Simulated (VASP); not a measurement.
# MoSeS: which input changes matter

Which changes to a sound input spoil a run on MoSeS, which are harmless, and which give a warning? All runs use LDA. The start is a computed cell from the Materials Project.

Method: LDA; plane waves and PAW (Mo_sv, Se, S), in VASP 6.6.1.

### Step 1. The starting structure

Symmetry: P-3m1, No. 164, trigonal system. Conventional cell: a = 3.253 Å, b = 3.253 Å, c = 13.617 Å, α = 90.00°, β = 90.00°, γ = 120.00°. Nearest to Mo lie 3 S at 2.41 Å and 3 Se at 2.53 Å. Nearest to Se lie 3 Mo at 2.53 Å. S has 3 Mo at 2.41 Å nearest. Farther neighbours and most contacts between anions are not listed.

### Step 2. Reference run

A single point writes out density, ELF and potential. LDA, the lowest rung, knows the local density alone.

The input, INCAR:

```
SYSTEM = MoSeS
PREC = Accurate
ENCUT = 400
EDIFF = 1E-06
NELM = 100
ISMEAR = -1
SIGMA = 0.05
LREAL = .FALSE.
ALGO = Normal
GGA = CA
NBANDS = 32
LASPH = .TRUE.
LORBIT = 11
LWAVE = .FALSE.
LCHARG = .TRUE.
ISIF = 2
LELF = .TRUE.
LVHAR = .TRUE.
```

The input, POSCAR:

```
MoSeS
1.0
    3.2525112014      0.0000000000      0.0000000000
   -1.6262556007      2.8167573265      0.0000000000
    0.0000000000      0.0000000000     13.6172703700
Mo Se S
2 2 2
Direct
    0.0000000000      0.0000000000      0.2591477500
    0.0000000000      0.0000000000      0.7408522500
    0.6666666700      0.3333333300      0.8648875500
    0.3333333300      0.6666666700      0.1351124500
    0.3333333300      0.6666666700      0.3705878000
    0.6666666700      0.3333333300      0.6294122000
```

The input, KPOINTS:

```
Automatic mesh
0
Gamma
9 9 2
0 0 0
```

The projector-augmented-wave data sets are Mo_sv, Se and S (LDA family, release 64).

Run with:

```bash
$ mpirun -np 4 vasp_std
```

What it wrote:

```text
[banner, memory and clock lines left out]
running    4 mpi-ranks, on    1 nodes
 distrk:  each k-point on    4 cores,    1 groups
 distr:  one band on    1 cores,    4 groups

 POSCAR found type information on POSCAR MoSeS
 POSCAR found :  3 types and       6 ions
 LDA part: xc-table for (Slater(with rela. corr.)+CA(PZ))
 , standard interpolation
 POSCAR, INCAR and KPOINTS ok, starting setup
 FFT: planning ... GRIDC
 FFT: planning ... GRID_SOFT
 FFT: planning ... GRID
 WAVECAR not read
 entering main loop
       N       E                     dE             d eps       ncg     rms          rms(c)
DAV:   1     0.390255852721E+03    0.39026E+03   -0.25567E+04  1768   0.123E+03
DAV:   2    -0.276758261939E+02   -0.41793E+03   -0.40784E+03  1944   0.351E+02
DAV:   3    -0.490666717989E+02   -0.21391E+02   -0.21193E+02  1944   0.705E+01
DAV:   4    -0.495123994801E+02   -0.44573E+00   -0.44475E+00  1832   0.102E+01
DAV:   5    -0.495252969916E+02   -0.12898E-01   -0.12893E-01  1984   0.156E+00    0.296E+01
DAV:   6    -0.476431183097E+02    0.18822E+01   -0.17518E+01  1768   0.242E+01    0.936E+00
DAV:   7    -0.472033693939E+02    0.43975E+00   -0.82380E+00  1736   0.158E+01    0.752E+00
DAV:   8    -0.468719523223E+02    0.33142E+00   -0.12721E+00  1864   0.661E+00    0.238E+00
DAV:   9    -0.468743046000E+02   -0.23523E-02   -0.12978E-01  1992   0.176E+00    0.102E+00
DAV:  10    -0.468672048782E+02    0.70997E-02   -0.44457E-02  1880   0.129E+00    0.301E-01
DAV:  11    -0.468670350479E+02    0.16983E-03   -0.18643E-03  1920   0.246E-01    0.143E-01
DAV:  12    -0.468669508315E+02    0.84216E-04   -0.29783E-04  1800   0.790E-02    0.795E-02
DAV:  13    -0.468669301183E+02    0.20713E-04   -0.14596E-04  2056   0.619E-02    0.782E-03
DAV:  14    -0.468669307907E+02   -0.67232E-06   -0.41047E-06  1648   0.114E-02
   1 F= -.46866931E+02 E0= -.46866929E+02  d E =-.258947E-05
```

Run time: 21 s. Hardware: 4 MPI ranks of AMD EPYC 9R14 (Zen 4), shared host; peak memory 0.5 GiB.

Lines that name or quote the potential files are left out of all logs, and their timing lines are given in words.

OUTCAR, selected parts (step 2):

```text
ion  position               nearest neighbor table
   1  0.000  0.000  0.259-   5 2.41   5 2.41   5 2.41   4 2.53   4 2.53   4 2.53
   2  0.000  0.000  0.741-   6 2.41   6 2.41   6 2.41   3 2.53   3 2.53   3 2.53
   3  0.667  0.333  0.865-   2 2.53   2 2.53   2 2.53
   4  0.333  0.667  0.135-   1 2.53   1 2.53   1 2.53
   5  0.333  0.667  0.371-   1 2.41   1 2.41   1 2.41
   6  0.667  0.333  0.629-   2 2.41   2 2.41   2 2.41

  LATTYP: Found a hexagonal cell.
 ALAT       =     3.2525112014
 C/A-ratio  =     4.1866943807

 Subroutine GETGRP returns: Found 12 space group operations
 (whereof 12 operations were pure point group operations)

The static configuration has the point symmetry D_3d.

 Found     24 irreducible k-points:

   k-points           NKPTS =     24   k-points in BZ     NKDIM =     24   number of bands    NBANDS=     32

   dimension x,y,z NGX =    24 NGY =   24 NGZ =   90
   dimension x,y,z NGXF=    48 NGYF=   48 NGZF=  180

   ENCUT  =  400.0 eV  29.40 Ry    5.42 a.u.   5.30  5.30 22.21*2*pi/ulx,y,z

   NELECT =      52.0000    total number of electrons

 k-points in reciprocal lattice and weights: Automatic mesh
   0.00000000  0.00000000  0.00000000       0.006
   0.11111111  0.00000000  0.00000000       0.037
   0.22222222 -0.00000000  0.00000000       0.037
   0.33333333 -0.00000000  0.00000000       0.037
   0.44444444 -0.00000000  0.00000000       0.037
   0.11111111  0.11111111  0.00000000       0.037
   0.22222222  0.11111111  0.00000000       0.074
   0.33333333  0.11111111  0.00000000       0.074
   0.44444444  0.11111111  0.00000000       0.037
[...]
0.33333333  0.22222222  0.50000000       0.074
   0.33333333  0.33333333  0.50000000       0.012

 average (electrostatic) potential at core
       1 -76.2756       2 -76.2756       3 -58.8573       4 -58.8573       5 -86.3345
       6 -86.3345

 E-fermi :   6.2073

 k-point     1 :       0.0000    0.0000    0.0000
  band No.  band energies     occupation
    ...
     22       4.0198      2.00000
     23       4.0198      2.00000
     24       4.2141      2.00000
     25       4.9315      2.00000
     26       5.7626      1.99973
     27       8.0493      0.00000
     28       8.0493      0.00000
     29       8.1073      0.00000
     30       8.1073      0.00000
     31       8.4090      0.00000
    ...

 k-point     2 :       0.1111    0.0000    0.0000
  band No.  band energies     occupation
    ...
     22       3.8028      2.00000
     23       3.9960      2.00000
     24       4.6110      2.00000
     25       4.9335      2.00000
     26       5.5427      2.00000
     27       7.6787      0.00000
     28       7.8200      0.00000
     29       7.8471      0.00000
     30       8.0677      0.00000
     31       8.1163      0.00000
    ...

 k-point     3 :       0.2222   -0.0000    0.0000
  band No.  band energies     occupation
    ...
     22       3.6872      2.00000
     23       3.7068      2.00000
     24       4.3776      2.00000
     25       4.6509      2.00000
     26       4.9218      2.00000
     27       6.9590      0.00000
     28       7.6051      0.00000
     29       7.6723      0.00000
     30       7.7582      0.00000
     31       7.7589      0.00000
    ...

  Total       -4.5949045     -4.5949045     -3.0815827     -0.0000000      0.0000000      0.0000000
  in kB      -59.0104303    -59.0104303    -39.5754733     -0.0000000      0.0000000      0.0000000
  external PRESSURE =     -52.5321113 kB  Pullay stress =       0.0000000 kB

  energy-cutoff  :      400.00
  volume of cell :      124.76
      direct lattice vectors                 reciprocal lattice vectors
     3.252511201  0.000000000  0.000000000     0.307454744  0.177509079  0.000000000
    -1.626255601  2.816757326  0.000000000     0.000000000  0.355018159  0.000000000
     0.000000000  0.000000000 13.617270370     0.000000000  0.000000000  0.073436157

 POSITION                                       TOTAL-FORCE (eV/Angst)
 -----------------------------------------------------------------------------------
      0.00000      0.00000      3.52888         0.000000      0.000000      0.062411
      0.00000      0.00000     10.08839         0.000000     -0.000000     -0.062411
      1.62626      0.93892     11.77741         0.000000      0.000000     -0.280475
     -0.00000      1.87784      1.83986        -0.000000     -0.000000      0.280475
     -0.00000      1.87784      5.04639         0.000000      0.000000     -0.327278
      1.62626      0.93892      8.57088        -0.000000     -0.000000      0.327278
 -----------------------------------------------------------------------------------
    total drift:                                0.000000      0.000000     -0.000000

  FREE ENERGIE OF THE ION-ELECTRON SYSTEM (eV)
  ---------------------------------------------------
  free  energy   TOTEN  =       -46.8669307907 eV

  energy  without entropy=      -46.8669282012  energy(sigma->0) =      -46.86692950

 total charge
# of ion       s       p       d       tot
------------------------------------------
    1        2.285   6.201   3.956  12.441
    2        2.285   6.201   3.956  12.441
    3        1.483   2.330   0.064   3.877
    4        1.483   2.330   0.064   3.877
    5        1.359   2.320   0.000   3.679
    6        1.359   2.320   0.000   3.679
--------------------------------------------------
tot         10.254  21.701   8.039  39.994

[... 3 further parts left out ...]
```

The gap is read on the k-mesh alone, so it is an upper bound where the band edges lie off the mesh. At this level the cell is under a tension of 5.3 GPa, so at these settings it is away from equilibrium.

This step gave:

* electronic steps: 14
* electrons: 52
* bands: 32
* irreducible k points: 24
* symmetry operations: 12
* free energy (TOTEN): -46.87 eV
* Fermi energy: 6.207 eV
* pressure: -5.253 GPa
* metallic: no
* valence top at k: 0, 0, 0
* conduction bottom at k: 0.3333, 0.3333, 0
* least direct gap at k: 0.3333, 0.3333, 0.5
* gap on the k-mesh: 1.012 eV
* least direct gap on the k-mesh: 1.536 eV

Force by atom:

| atom | x (eV/Å) | y (eV/Å) | z (eV/Å) | size |
| --- | --- | --- | --- | --- |
| Mo1 | 0.000 | 0.000 | 0.062 | 0.062 |
| Mo2 | 0.000 | 0.000 | -0.062 | 0.062 |
| Se3 | 0.000 | 0.000 | -0.280 | 0.280 |
| Se4 | 0.000 | 0.000 | 0.280 | 0.280 |
| S5 | 0.000 | 0.000 | -0.327 | 0.327 |
| S6 | 0.000 | 0.000 | 0.327 | 0.327 |

Electrostatic potential energy in the ac plane at fractional y = 0.333, with atoms of Se and S within 0.2 Å of it. With pseudopotentials it is smooth inside the atoms' cores, unlike the true potential.

Ten even steps from '_' (-54 eV) to '@' (5 eV), each cell a mean:
```
@@@@@@@@@@@@@@@@@@@@@@@@@@@@@@@@@@
@@@@@@@@@@@@@@@@%%##**++++**##%%@@
%%@@@@@@@@@@%%**::____....__..==##
%%@@@@@@@@%%%%++::____....____--##
%%%%%%%%%%%%%%%%##**======++**##%%
##********##%%%%%%%%@@@@@@@@%%%%%%
##****++**##%%%%%%%%%%%%%%%%%%%%%%
%%%%%%%%%%%%%%%%##++------==**##%%
%%@@@@@@@@@@%%**..____________--##
@@@@@@@@@@@@%%%%++::..____..::**%%
@@@@@@@@@@@@@@@@@@%%%%%%%%%%@@@@@@
@@@@@@@@@@@@@@@@@@@@@@@@@@@@@@@@@@
@@@@@@@@@@@@@@@@@@@@@@@@@@@@@@@@@@
@@@@@@@@@@@@@@@@@@@@@@@@@@@@@@@@@@
%%%%%%%%%%%%@@@@@@@@@@@@@@@@@@@@@@
%%%%%%%%%%%%%%@@@@@@@@@@@@@@@@@@@@
%%%%######%%%%@@@@@@@@@@@@@@@@@@%%
##**++++++**%%%%@@@@@@@@@@@@@@%%%%
%%##########%%%%@@@@@@@@@@@@@@@@%%
%%%%%%%%%%%%%%@@@@@@@@@@@@@@@@@@@@
%%%%######%%%%%%@@@@@@@@@@@@@@@@%%
%%%%%%%%%%%%@@@@@@@@@@@@@@@@@@@@@@
@@@@@@@@@@@@@@@@@@@@@@@@@@@@@@@@@@
@@@@@@@@@@@@@@@@@@@@@@@@@@@@@@@@@@
```
Columns run along a (3.3 Å; values clipped at the 3rd and 97th percentile), rows up along c (13.6 Å). Atoms in or near the plane, at fractional coordinates: Se at (0.67, 0.86), S at (0.67, 0.63).

Valence density in the ac plane at fractional y = 0.333, with atoms of Se and S within 0.2 Å of it. It is the smooth field of the valence electrons, not physical close to the nuclei.

Ten even steps from '_' (0.0 e/Å³) to '@' (1.1 e/Å³), each cell a mean:
```
__________________............____
..________....::--==++****++==--::
--........::--++####==::::++##**==
--::....::::==**##**::____==####++
--::::::::----==++**********++++==
--==++++++==----::::::::::::::::--
==++****++==----------------------
----::::::----++**##%%%%%%%%##**==
--::......::==##@@@@**::--##@@%%**
::....__....::==##@@@@%%%%@@%%**==
____________....::--========--::..
__________________________________
__________________________________
....::::........________________..
----======--::::....________....::
--==++**++==--::......____......::
--==++++++==--::..............::::
==++####**==--::::............::--
--==++++++==--::..............::::
--==++++====--::..............::::
--==++++++==--::......____......::
::--------::::....__________......
............______________________
__________________________________
```
Columns run along a (3.3 Å), rows up along c (13.6 Å). Atoms in or near the plane, at fractional coordinates: Se at (0.67, 0.86), S at (0.67, 0.63).

ELF in the ac plane at fractional y = 0.333, with atoms of Se and S within 0.2 Å of it. It is the smooth field of the valence electrons, not physical close to the nuclei.

Values, 24 rows by 14 columns, each cell a mean:
```
0.12 0.04 0.02 0.03 0.08 0.21 0.39 0.55 0.65 0.70 0.68 0.61 0.48 0.30
0.49 0.19 0.07 0.10 0.33 0.67 0.83 0.90 0.92 0.93 0.93 0.91 0.87 0.77
0.65 0.35 0.16 0.22 0.51 0.78 0.85 0.85 0.80 0.75 0.77 0.83 0.86 0.83
0.65 0.39 0.23 0.28 0.54 0.76 0.82 0.78 0.65 0.53 0.58 0.72 0.81 0.80
0.40 0.23 0.15 0.17 0.30 0.52 0.67 0.72 0.71 0.68 0.69 0.72 0.70 0.61
0.22 0.25 0.27 0.26 0.22 0.21 0.26 0.30 0.32 0.32 0.32 0.31 0.28 0.24
0.23 0.27 0.30 0.28 0.23 0.21 0.26 0.33 0.37 0.38 0.37 0.35 0.30 0.24
0.39 0.21 0.14 0.16 0.29 0.53 0.70 0.75 0.73 0.68 0.70 0.75 0.74 0.63
0.64 0.36 0.19 0.24 0.51 0.76 0.82 0.76 0.56 0.35 0.44 0.67 0.80 0.81
0.59 0.28 0.11 0.16 0.44 0.74 0.85 0.87 0.85 0.81 0.83 0.86 0.87 0.82
0.34 0.11 0.04 0.06 0.21 0.53 0.75 0.86 0.91 0.93 0.92 0.89 0.82 0.66
0.05 0.02 0.02 0.02 0.03 0.09 0.19 0.31 0.42 0.47 0.45 0.37 0.25 0.13
0.14 0.22 0.27 0.26 0.19 0.10 0.05 0.02 0.02 0.02 0.02 0.02 0.03 0.06
0.53 0.66 0.70 0.69 0.60 0.42 0.23 0.09 0.03 0.02 0.02 0.05 0.13 0.31
0.69 0.78 0.81 0.80 0.73 0.59 0.38 0.18 0.07 0.04 0.04 0.10 0.25 0.49
0.65 0.74 0.77 0.76 0.70 0.56 0.39 0.22 0.11 0.07 0.08 0.14 0.28 0.47
0.31 0.35 0.38 0.37 0.33 0.27 0.24 0.21 0.20 0.19 0.19 0.20 0.22 0.25
0.23 0.27 0.29 0.28 0.23 0.20 0.22 0.28 0.35 0.39 0.37 0.31 0.25 0.21
0.25 0.29 0.31 0.30 0.26 0.23 0.22 0.24 0.26 0.27 0.26 0.24 0.23 0.22
0.57 0.64 0.68 0.67 0.61 0.50 0.36 0.24 0.15 0.11 0.12 0.18 0.28 0.43
0.72 0.79 0.82 0.81 0.75 0.63 0.45 0.25 0.11 0.07 0.08 0.16 0.33 0.55
0.68 0.77 0.79 0.78 0.72 0.58 0.38 0.19 0.08 0.04 0.05 0.11 0.26 0.48
0.43 0.55 0.60 0.59 0.50 0.34 0.18 0.08 0.04 0.02 0.03 0.05 0.11 0.24
0.06 0.09 0.11 0.11 0.08 0.05 0.03 0.04 0.05 0.06 0.05 0.04 0.03 0.03
```
Columns run along a (3.3 Å), rows up along c (13.6 Å). Atoms in or near the plane, at fractional coordinates: Se at (0.67, 0.86), S at (0.67, 0.63).

The pressure is -5.25 GPa and the largest force 0.327 eV/Å, so the cell is not at a minimum at these settings.

### Step 3. A single point (LDA), changed input

A single point gives energy, forces and stress at these settings. Some settings are moved from the usual, to see what they do.

INCAR, as its differences from that of step 2:

```diff
@@ -14,5 +14,5 @@
 LWAVE = .FALSE.
-LCHARG = .TRUE.
+LCHARG = .FALSE.
+KPAR = 4
 ISIF = 2
-LELF = .TRUE.
-LVHAR = .TRUE.
+ISYM = 0
```

POSCAR is that of step 2.

KPOINTS is that of step 2.

Run with:

```bash
$ mpirun -np 4 vasp_std
```

What it wrote:

```text
[banner, memory and clock lines left out]
running    4 mpi-ranks, on    1 nodes
 distrk:  each k-point on    1 cores,    4 groups
 distr:  one band on    1 cores,    1 groups

 POSCAR found type information on POSCAR MoSeS
 POSCAR found :  3 types and       6 ions
 LDA part: xc-table for (Slater(with rela. corr.)+CA(PZ))
 , standard interpolation
 POSCAR, INCAR and KPOINTS ok, starting setup
 FFT: planning ... GRIDC
 FFT: planning ... GRID_SOFT
 FFT: planning ... GRID
 WAVECAR not read
 entering main loop
       N       E                     dE             d eps       ncg     rms          rms(c)
DAV:   1     0.386838493344E+03    0.38684E+03   -0.25521E+04  6080   0.123E+03
DAV:   2    -0.267462489071E+02   -0.41358E+03   -0.40296E+03  6488   0.351E+02
DAV:   3    -0.490551113639E+02   -0.22309E+02   -0.22106E+02  6744   0.710E+01
DAV:   4    -0.495140795578E+02   -0.45897E+00   -0.45778E+00  6312   0.101E+01
DAV:   5    -0.495253118148E+02   -0.11232E-01   -0.11228E-01  6784   0.152E+00    0.296E+01
DAV:   6    -0.476438535456E+02    0.18815E+01   -0.17530E+01  5976   0.242E+01    0.936E+00
DAV:   7    -0.472034674875E+02    0.44039E+00   -0.82452E+00  5896   0.159E+01    0.752E+00
DAV:   8    -0.468718876824E+02    0.33158E+00   -0.12725E+00  6240   0.661E+00    0.237E+00
DAV:   9    -0.468743267705E+02   -0.24391E-02   -0.13096E-01  6984   0.176E+00    0.103E+00
DAV:  10    -0.468672216659E+02    0.71051E-02   -0.45295E-02  6304   0.130E+00    0.300E-01
DAV:  11    -0.468670362601E+02    0.18541E-03   -0.19269E-03  6648   0.250E-01    0.142E-01
DAV:  12    -0.468669519008E+02    0.84359E-04   -0.30011E-04  6040   0.795E-02    0.782E-02
DAV:  13    -0.468669301909E+02    0.21710E-04   -0.13530E-04  7096   0.600E-02    0.907E-03
DAV:  14    -0.468669308648E+02   -0.67389E-06   -0.84705E-06  6232   0.164E-02
   1 F= -.46866931E+02 E0= -.46866930E+02  d E =-.259199E-05
```

Wall time 58 s (4 MPI ranks); peak memory 1.2 GiB.

From OUTCAR (step 3):

```text
 Found     82 irreducible k-points:

   k-points           NKPTS =     82   k-points in BZ     NKDIM =     82   number of bands    NBANDS=     32

   NELECT =      52.0000    total number of electrons

 E-fermi :   6.2072

 k-point     1 :       0.0000    0.0000    0.0000
  band No.  band energies     occupation
    ...
     22       4.0197      2.00000
     23       4.0197      2.00000
     24       4.2141      2.00000
     25       4.9314      2.00000
     26       5.7625      1.99973
     27       8.0494      0.00000
     28       8.0494      0.00000
     29       8.1073      0.00000
     30       8.1073      0.00000
     31       8.4090      0.00000
    ...

 k-point     2 :       0.1111    0.0000    0.0000
  band No.  band energies     occupation
    ...
     22       3.8027      2.00000
     23       3.9960      2.00000
     24       4.6110      2.00000
     25       4.9334      2.00000
     26       5.5427      2.00000
     27       7.6786      0.00000
     28       7.8201      0.00000
     29       7.8470      0.00000
     30       8.0678      0.00000
     31       8.1163      0.00000
    ...

  Total       -4.5936717     -4.5936551     -3.0776841     -0.0000242     -0.0000255      0.0000232
  in kB      -58.9945981    -58.9943843    -39.5254048     -0.0003111     -0.0003280      0.0002979
  external PRESSURE =     -52.5047957 kB  Pullay stress =       0.0000000 kB

 POSITION                                       TOTAL-FORCE (eV/Angst)
 -----------------------------------------------------------------------------------
      0.00000      0.00000      3.52888        -0.000000      0.000000      0.062528
      0.00000      0.00000     10.08839         0.000001      0.000000     -0.062561
      1.62626      0.93892     11.77741         0.000001     -0.000001     -0.280701
     -0.00000      1.87784      1.83986        -0.000000      0.000002      0.280449
     -0.00000      1.87784      5.04639        -0.000000     -0.000003     -0.327160
      1.62626      0.93892      8.57088        -0.000000      0.000001      0.327446
 -----------------------------------------------------------------------------------
    total drift:                                0.000002     -0.000002      0.000098

  FREE ENERGIE OF THE ION-ELECTRON SYSTEM (eV)
  ---------------------------------------------------
  free  energy   TOTEN  =       -46.8669308648 eV

  energy  without entropy=      -46.8669282728  energy(sigma->0) =      -46.86692957

[... 5 parts as in an earlier step ...]

[... 6 further parts left out ...]
```

ISYM = 0 switches symmetry off, which costs time and should not change a single point.

Numbers from this step:

| Property | Result |
| --- | --- |
| irreducible k points | 82 |
| pressure | -5.250 GPa |

Force by atom:

| atom | x (eV/Å) | y (eV/Å) | z (eV/Å) | size |
| --- | --- | --- | --- | --- |
| Mo1 | 0.000 | 0.000 | 0.063 | 0.063 |
| Mo2 | 0.000 | 0.000 | -0.063 | 0.063 |
| Se3 | 0.000 | 0.000 | -0.281 | 0.281 |
| Se4 | 0.000 | 0.000 | 0.280 | 0.280 |
| S5 | 0.000 | 0.000 | -0.327 | 0.327 |
| S6 | 0.000 | 0.000 | 0.327 | 0.327 |

Energy and pressure equal those of the reference run, within 0.01 meV an atom and 0.01 GPa.

(Continued in part 2 of 3.)

[Lines on the potential files, build, host, timing and source positions are cut from VASP's logs without a mark.]

[Logs are printed without paths, hosts, clocks, repeated set-up lines and the standing remarks that a program may print on its own settings, such as how far it seeks lower states.]

[Hosts, paths, dates, database ids (printed as entryN), source tags and the programs' standing remarks are cut or masked in the printed files.]

[A measured line is paired with the nearest computed mode of its activity, which favours agreement.]

[In band tables of VASP the shares of atoms and orbitals are scaled to a sum of 1 inside the atoms' spheres.]
